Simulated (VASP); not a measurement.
Input:

```yaml
crystal:
  lattice:
    - [1.84783, -7.39957, 0.00000]
    - [1.84783, 7.39957, 0.00000]
    - [0.00000, 0.00000, 3.68573]
  atoms:
    - { symbol: Zr, position: [0.60543, 0.39457, 0.25000] }
    - { symbol: Zr, position: [0.39457, 0.60543, 0.75000] }
    - { symbol: Si, position: [0.94698, 0.05302, 0.25000] }
    - { symbol: Si, position: [0.05302, 0.94698, 0.75000] }
    - { symbol: Si, position: [0.25005, 0.74995, 0.25000] }
    - { symbol: Si, position: [0.74995, 0.25005, 0.75000] }
```

All values below come from PBE GGA, VASP's PBE PAW potentials (set 64) (plane waves; VASP 6.6.1). Run with 400 eV cut-off, 10×10×9 Γ-centred mesh, tetrahedra with Blöchl corrections, potentials Zr_sv Si.

The cores are frozen, which limits the accuracy of field gradients.

Question: Give the principal components of the electric field gradient (V/Å²) and the asymmetry η at each nucleus.

Answer: 
```csv
atom,Vxx,Vyy,Vzz,η
Zr1,-7.5,-0.5,8.0,0.88
Zr2,-7.5,-0.5,8.0,0.88
Si3,-27.5,-10.9,38.3,0.43
Si4,-27.5,-10.9,38.3,0.43
Si5,22.6,20.1,-42.7,0.06
Si6,22.6,20.1,-42.7,0.06
```

The compound is ZrSi2 in the sg63 structure. It was relaxed first.
